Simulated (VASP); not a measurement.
A cell of Ni (fcc) near equilibrium:

```
CELL_PARAMETERS angstrom
      0.00000     1.75634     1.75634
      1.75634     0.00000     1.75634
      1.75634     1.75634     0.00000
ATOMIC_POSITIONS crystal
  Ni 0.00000 0.00000 0.00000
```
Starting moments (μB, in the order of the record's atoms Ni): 0.6.

Method: PBE GGA, VASP's PBE PAW potentials (set 64) (plane waves; VASP).

```tsv
run	ΔE (meV/atom)	σxx	σyy	σzz	largest shear component, with its sign (GPa)	largest force (eV/Å)	moment (μB)
as it is	0.0	0.55	0.55	0.55	0.00	0.000	0.59
after one change	2.0	-2.52	-3.60	-3.60	0.00	0.000	0.60
```
Stress is in GPa, positive when the cell is compressed.

Task: Name the change that produced these shifts.
A. biaxial strain of +1.0 % in the yz plane
B. biaxial strain of -4.0 % in the xy plane
C. isotropic strain of -2.0 %
D. isotropic strain of -1.5 %

Result: A, biaxial strain of +1.0 % in the yz plane

The compound is Ni in the fcc structure. The spin order is the one that the start imposed; others were not tried in this run.
